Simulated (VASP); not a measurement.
Level of theory: PBE GGA with D3 dispersion (Becke-Johnson damping), VASP's PBE PAW potentials (set 64) (plane waves; VASP).

VASP ran on this input.

POSCAR:
```
TiSe2 monolayer
1.0
  3.4874027001   0.0000000000   0.0000000000
 -1.7437013500   3.0201793989   0.0000000000
  0.0000000000   0.0000000000  18.6097031602
Se Ti
2 1
Direct
  0.6666670000   0.3333330000   0.4196150000
  0.3333330000   0.6666670000   0.5803850000
  0.0000000000   0.0000000000   0.5000000000
```

**INCAR**
```
! general
SYSTEM  = TiSe2 monolayer
PREC    = Normal
ENCUT   = 400
LREAL   = .FALSE.
LASPH   = .TRUE.

! electronic loop
EDIFF   = 1E-5
NELM    = 100
NELMIN  = 4
ALGO    = Normal
LMAXMIX = 4

! smearing
ISMEAR  = 1
SIGMA   = 0.1

! functional
GGA     = PE
IVDW    = 12

! ions
IBRION  = 2
NSW     = 50
ISIF    = 4
EDIFFG  = -0.03

! output
LWAVE   = .TRUE.
LCHARG  = .FALSE.
```

File KPOINTS:
```
kpoints
0
Gamma
 18 18 1
```

POTCAR, in this order: Se Ti_sv (PBE.64 set). Program: vasp_std.

The resulting files:

OSZICAR:
```
       N       E                     dE             d eps       ncg     rms          rms(c)
DAV:   1     0.153881704382E+03    0.15388E+03   -0.10366E+04  1472   0.102E+03
DAV:   2     0.582582886482E-01   -0.15382E+03   -0.15213E+03  1520   0.265E+02
DAV:   3    -0.200548331682E+02   -0.20113E+02   -0.19921E+02  2136   0.863E+01
DAV:   4    -0.209565598657E+02   -0.90173E+00   -0.90126E+00  1560   0.172E+01
DAV:   5    -0.210218762630E+02   -0.65316E-01   -0.65315E-01  1912   0.347E+00    0.130E+01
DAV:   6    -0.193852997260E+02    0.16366E+01   -0.39158E+01  1592   0.483E+01    0.103E+01
DAV:   7    -0.185651968940E+02    0.82010E+00   -0.26898E+01  1696   0.365E+01    0.557E+00
DAV:   8    -0.181540885035E+02    0.41111E+00   -0.48044E+00  1440   0.170E+01    0.183E+00
DAV:   9    -0.181184192758E+02    0.35669E-01   -0.24684E-01  1432   0.425E+00    0.665E-01
DAV:  10    -0.181151692190E+02    0.32501E-02   -0.33050E-02  1640   0.129E+00    0.199E-01
DAV:  11    -0.181145144475E+02    0.65477E-03   -0.40000E-03  1464   0.479E-01    0.135E-01
DAV:  12    -0.181140869206E+02    0.42753E-03   -0.23212E-03  1704   0.320E-01    0.323E-02
DAV:  13    -0.181140072352E+02    0.79685E-04   -0.48176E-04  1464   0.991E-02    0.173E-02
DAV:  14    -0.181141172645E+02   -0.11003E-03   -0.16314E-04  1512   0.526E-02    0.178E-02
DAV:  15    -0.181142728655E+02   -0.15560E-03   -0.36595E-05  1264   0.356E-02    0.108E-02
DAV:  16    -0.181143214547E+02   -0.48589E-04   -0.11978E-05  1064   0.195E-02    0.414E-03
DAV:  17    -0.181143466817E+02   -0.25227E-04   -0.13736E-05  1120   0.137E-02    0.500E-03
DAV:  18    -0.181143945337E+02   -0.47852E-04   -0.43072E-06   872   0.972E-03    0.245E-03
DAV:  19    -0.181144191722E+02   -0.24639E-04   -0.16057E-06   888   0.582E-03    0.226E-03
DAV:  20    -0.181144327132E+02   -0.13541E-04   -0.88082E-07   904   0.361E-03    0.956E-04
DAV:  21    -0.181144367659E+02   -0.40527E-05   -0.28244E-07   664   0.278E-03
   1 F= -.19046565E+02 E0= -.19046640E+02  d E =-.190466E+02
       N       E                     dE             d eps       ncg     rms          rms(c)
DAV:   1    -0.181759657102E+02   -0.61533E-01   -0.29668E+00  1184   0.163E+01    0.109E+00
DAV:   2    -0.181739467174E+02    0.20190E-02   -0.33500E-01  1280   0.378E+00    0.833E-01
DAV:   3    -0.181653913249E+02    0.85554E-02   -0.13922E-01  1464   0.273E+00    0.554E-01
DAV:   4    -0.181607669982E+02    0.46243E-02   -0.13071E-02  1480   0.882E-01    0.190E-01
DAV:   5    -0.181599229295E+02    0.84407E-03   -0.25215E-03  1816   0.312E-01    0.501E-02
DAV:   6    -0.181598099347E+02    0.11299E-03   -0.14403E-04  1336   0.101E-01    0.216E-02
DAV:   7    -0.181597759238E+02    0.34011E-04   -0.66749E-05  1488   0.393E-02    0.911E-03
DAV:   8    -0.181598057689E+02   -0.29845E-04   -0.18451E-05  1016   0.222E-02    0.760E-03
DAV:   9    -0.181598955529E+02   -0.89784E-04   -0.28793E-05  1272   0.221E-02    0.351E-03
DAV:  10    -0.181599341564E+02   -0.38603E-04   -0.41465E-06   976   0.115E-02    0.291E-03
DAV:  11    -0.181599620709E+02   -0.27915E-04   -0.35011E-06  1000   0.753E-03    0.113E-03
DAV:  12    -0.181599650212E+02   -0.29503E-05   -0.33599E-07   728   0.270E-03
   2 F= -.19092664E+02 E0= -.19092887E+02  d E =-.460985E-01
       N       E                     dE             d eps       ncg     rms          rms(c)
DAV:   1    -0.181650637143E+02   -0.51016E-02   -0.35722E-01  1184   0.564E+00    0.374E-01
DAV:   2    -0.181647870805E+02    0.27663E-03   -0.36103E-02  1280   0.124E+00    0.271E-01
DAV:   3    -0.181639615540E+02    0.82553E-03   -0.16070E-02  1480   0.920E-01    0.197E-01
DAV:   4    -0.181633398716E+02    0.62168E-03   -0.18481E-03  1448   0.328E-01    0.654E-02
DAV:   5    -0.181632238336E+02    0.11604E-03   -0.31382E-04  1832   0.112E-01    0.172E-02
DAV:   6    -0.181632150734E+02    0.87601E-05   -0.15766E-05   952   0.344E-02
   3 F= -.19095979E+02 E0= -.19096384E+02  d E =-.494139E-01
       N       E                     dE             d eps       ncg     rms          rms(c)
DAV:   1    -0.181632214725E+02    0.23611E-05   -0.22129E-03  1184   0.442E-01    0.286E-02
DAV:   2    -0.181632212171E+02    0.25539E-06   -0.21797E-04  1256   0.953E-02    0.207E-02
DAV:   3    -0.181632209597E+02    0.25735E-06   -0.97376E-05  1096   0.729E-02    0.152E-02
DAV:   4    -0.181632230443E+02   -0.20846E-05   -0.12072E-05   600   0.279E-02
   4 F= -.19095989E+02 E0= -.19096404E+02  d E =-.494243E-01
       N       E                     dE             d eps       ncg     rms          rms(c)
DAV:   1    -0.181690564471E+02   -0.58355E-02   -0.12657E-01  1184   0.371E+00    0.305E-01
DAV:   2    -0.181683419002E+02    0.71455E-03   -0.23710E-02  1368   0.113E+00    0.265E-01
DAV:   3    -0.181674104890E+02    0.93141E-03   -0.99708E-03  1648   0.731E-01    0.111E-01
DAV:   4    -0.181669964256E+02    0.41406E-03   -0.15263E-03  1488   0.253E-01    0.362E-02
DAV:   5    -0.181669735322E+02    0.22893E-04   -0.11256E-04  1440   0.782E-02    0.102E-02
DAV:   6    -0.181669832345E+02   -0.97023E-05   -0.60457E-06   744   0.184E-02
   5 F= -.19097142E+02 E0= -.19097518E+02  d E =-.115309E-02
       N       E                     dE             d eps       ncg     rms          rms(c)
DAV:   1    -0.181952704092E+02   -0.28297E-01   -0.11309E+00  1184   0.112E+01    0.905E-01
DAV:   2    -0.181881288232E+02    0.71416E-02   -0.21081E-01  1368   0.331E+00    0.803E-01
DAV:   3    -0.181797358288E+02    0.83930E-02   -0.91365E-02  1648   0.220E+00    0.336E-01
DAV:   4    -0.181761929704E+02    0.35429E-02   -0.14063E-02  1448   0.768E-01    0.109E-01
DAV:   5    -0.181761856058E+02    0.73647E-05   -0.98735E-04  1464   0.233E-01    0.321E-02
DAV:   6    -0.181762800204E+02   -0.94415E-04   -0.68049E-05  1456   0.554E-02    0.182E-02
DAV:   7    -0.181765045430E+02   -0.22452E-03   -0.79033E-05  1280   0.450E-02    0.829E-03
DAV:   8    -0.181766555957E+02   -0.15105E-03   -0.37762E-05  1232   0.335E-02    0.581E-03
DAV:   9    -0.181767988716E+02   -0.14328E-03   -0.48584E-05  1336   0.233E-02    0.268E-03
DAV:  10    -0.181768271660E+02   -0.28294E-04   -0.62911E-06  1016   0.982E-03    0.181E-03
DAV:  11    -0.181768413729E+02   -0.14207E-04   -0.54985E-06  1048   0.726E-03    0.694E-04
DAV:  12    -0.181768421162E+02   -0.74332E-06   -0.77983E-07   856   0.348E-03
   6 F= -.19099196E+02 E0= -.19099430E+02  d E =-.320669E-02
```

File OUTCAR:
```
------------------------ aborting loop because EDIFF is reached ----------------------------------------
 Edisp (eV)   -0.92235
  FORCE on cell =-STRESS in cart. coord.  units (eV):
  Direction    XX          YY          ZZ          XY          YZ          ZX
  --------------------------------------------------------------------------------------
  Total       0.00290     0.00290    -0.03360     0.00000     0.00000    -0.00000
  in kB       0.02368     0.02368    -0.27466     0.00000     0.00000    -0.00000
  external pressure =       -0.08 kB  Pullay stress =        0.00 kB
  volume of cell :      196.01
      direct lattice vectors                 reciprocal lattice vectors
     3.481103871  0.000000000  0.000000000     0.287265200  0.165852637 -0.000000000
    -1.740551935  3.014724460 -0.000000000    -0.000000000  0.331705273 -0.000000000
     0.000000000  0.000000000 18.677110121    -0.000000000  0.000000000  0.053541474
  FREE ENERGIE OF THE ION-ELECTRON SYSTEM (eV)
  ---------------------------------------------------
  free  energy   TOTEN  =       -19.0991960258 eV

  energy  without entropy=      -19.0998966293  energy(sigma->0) =      -19.09942956

 reached required accuracy - stopping structural energy minimisation
```
(Selected blocks of OUTCAR.)

CONTCAR:
```
TiSe2 monolayer
   1.00000000000000
     3.4811038707953337    0.0000000000030810    0.0000000000000000
    -1.7405519353450891    3.0147244597769447   -0.0000000000000000
     0.0000000000000001    0.0000000000000000   18.6771101211966339
  Se              Ti
     2     1
Direct
     0.6666669999999968    0.3333330000000032    0.4161902949613335
     0.3333330000000032    0.6666669999999968    0.5838097050386665
     1.0000000000000000    0.0000000000000000    0.5000000000000000
```

The cell is a sheet with vacuum, built from TiSe2 (1T layered).
